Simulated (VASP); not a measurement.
Calculation: PBEsol GGA, VASP's PBE PAW potentials (set 64) (plane waves; VASP).

VASP input:

**KPOINTS**
```
K-points
0
gamma
 7 7 5
```

**INCAR**
```
! general
SYSTEM  = Na2PdC2
PREC    = Accurate
ENCUT   = 400
LREAL   = .FALSE.
LASPH   = .TRUE.

! electronic loop
EDIFF   = 1E-6
NELM    = 100
ALGO    = Normal
LMAXMIX = 4

! smearing
ISMEAR  = 0
SIGMA   = 0.01

! functional
GGA     = PS

! ions
ISIF    = 2

! output
LWAVE   = .FALSE.
LCHARG  = .FALSE.
```

### POSCAR
```
Na2PdC2
1
    4.4466750000     0.0000000000     0.0000000000
   -2.2233370000     3.8509330000     0.0000000000
    0.0000000000     0.0000000000     5.2063960000
Na Pd C
2 1 2
Direct
  0.3333330000   0.6666670000   0.7201000000
  0.6666670000   0.3333330000   0.2799000000
  0.0000000000   0.0000000000   0.0000000000
  0.0000000000   0.0000000000   0.6200800000
  0.0000000000   0.0000000000   0.3799200000
```

POTCAR, in this order: Na_pv Pd C (PBE.64 set). Program: vasp_std.

What VASP printed:

**OUTCAR**
```
 ion  position               nearest neighbor table
   1  0.333  0.667  0.720-   3 2.95   3 2.95   3 2.95
   2  0.667  0.333  0.280-   3 2.95   3 2.95   3 2.95
   3  0.000  0.000  0.000-   4 1.98   5 1.98   1 2.95   2 2.95   1 2.95   2 2.95   2 2.95   1 2.95
  LATTYP: Found a hexagonal cell.
 ALAT       =     4.4466750000
 C/A-ratio  =     1.1708514789
 Subroutine PRICEL returns:
 Original cell was already a primitive cell.
 Subroutine GETGRP returns: Found 12 space group operations
The static configuration has the point symmetry D_3d.
The dynamic configuration has the point symmetry D_3d.
 Subroutine INISYM returns: Found 12 space group operations
 Subroutine IBZKPT returns following result:
 Found     32 irreducible k-points:

 Following reciprocal coordinates:
            Coordinates               Weight
  0.000000  0.000000  0.000000      1.000000
  0.142857  0.000000  0.000000      6.000000
  0.285714  0.000000  0.000000      6.000000
  0.428571  0.000000  0.000000      6.000000
  0.142857  0.142857  0.000000      6.000000
  0.285714  0.142857  0.000000     12.000000
  0.428571  0.142857  0.000000      6.000000
  0.285714  0.285714  0.000000      6.000000
  0.000000  0.000000  0.200000      2.000000
  0.142857  0.000000  0.200000      6.000000
  0.000000  0.142857  0.200000      6.000000
  0.285714  0.000000  0.200000      6.000000
  0.000000  0.285714  0.200000      6.000000
  0.428571  0.000000  0.200000      6.000000
  0.000000  0.428571  0.200000      6.000000
  0.142857  0.142857  0.200000     12.000000
  0.285714  0.142857  0.200000     12.000000
 -0.142857  0.428571  0.200000     12.000000
  0.428571  0.142857  0.200000     12.000000
  0.285714  0.285714  0.200000     12.000000
  0.000000  0.000000  0.400000      2.000000
  0.142857  0.000000  0.400000      6.000000
...
```

OSZICAR:
```
       N       E                     dE             d eps       ncg     rms          rms(c)
DAV:   1     0.245434435867E+03    0.24543E+03   -0.13890E+04  1288   0.140E+03
DAV:   2    -0.798450331571E+01   -0.25342E+03   -0.24078E+03  1376   0.383E+02
DAV:   3    -0.305198431676E+02   -0.22535E+02   -0.22001E+02  1600   0.122E+02
DAV:   4    -0.312661063010E+02   -0.74626E+00   -0.73841E+00  1600   0.223E+01
DAV:   5    -0.312961494169E+02   -0.30043E-01   -0.30006E-01  1556   0.397E+00    0.142E+01
DAV:   6    -0.280015096974E+02    0.32946E+01   -0.10378E+01  1436   0.239E+01    0.569E+00
DAV:   7    -0.276583832831E+02    0.34313E+00   -0.34418E+00  1448   0.139E+01    0.385E+00
DAV:   8    -0.276022194676E+02    0.56164E-01   -0.22119E-01  1480   0.393E+00    0.163E+00
DAV:   9    -0.275914356065E+02    0.10784E-01   -0.47877E-02  1532   0.164E+00    0.242E-01
DAV:  10    -0.275917631950E+02   -0.32759E-03   -0.31066E-03  1488   0.509E-01    0.138E-01
DAV:  11    -0.275921094349E+02   -0.34624E-03   -0.86361E-04  1352   0.240E-01    0.427E-02
DAV:  12    -0.275921166599E+02   -0.72250E-05   -0.37879E-05  1564   0.439E-02    0.185E-02
DAV:  13    -0.275921221491E+02   -0.54893E-05   -0.14919E-05  1384   0.315E-02    0.433E-03
DAV:  14    -0.275921221364E+02    0.12780E-07   -0.61841E-07   940   0.864E-03
   1 F= -.27592122E+02 E0= -.27592122E+02  d E =-.332282E-30
```

OUTCAR:
```
------------------------ aborting loop because EDIFF is reached ----------------------------------------
  FORCE on cell =-STRESS in cart. coord.  units (eV):
  Direction    XX          YY          ZZ          XY          YZ          ZX
  --------------------------------------------------------------------------------------
  Total       -0.3579683     -0.3579682      1.1600526     -0.0000000     -0.0000000      0.0000000
  in kB       -6.4330454     -6.4330437     20.8472944     -0.0000008     -0.0000000      0.0000000
  external PRESSURE =       2.6604017 kB  Pullay stress =       0.0000000 kB
  volume of cell :       89.15
      direct lattice vectors                 reciprocal lattice vectors
     4.446675000  0.000000000  0.000000000     0.224887135  0.129838636  0.000000000
    -2.223337000  3.850933000  0.000000000     0.000000000  0.259677330  0.000000000
     0.000000000  0.000000000  5.206396000     0.000000000  0.000000000  0.192071444
  FREE ENERGIE OF THE ION-ELECTRON SYSTEM (eV)
  ---------------------------------------------------
  free  energy   TOTEN  =       -27.5921221364 eV

  energy  without entropy=      -27.5921221364  energy(sigma->0) =      -27.59212214
```
(Selected blocks of OUTCAR.)

At this cut-off the stress carries a Pulay error, which pulls relaxed volumes low.

The structure comes from a computed database's Na2PdC2 entry (P-3m1); how it stands against other phases isn't given here. The cell was not relaxed at this level.
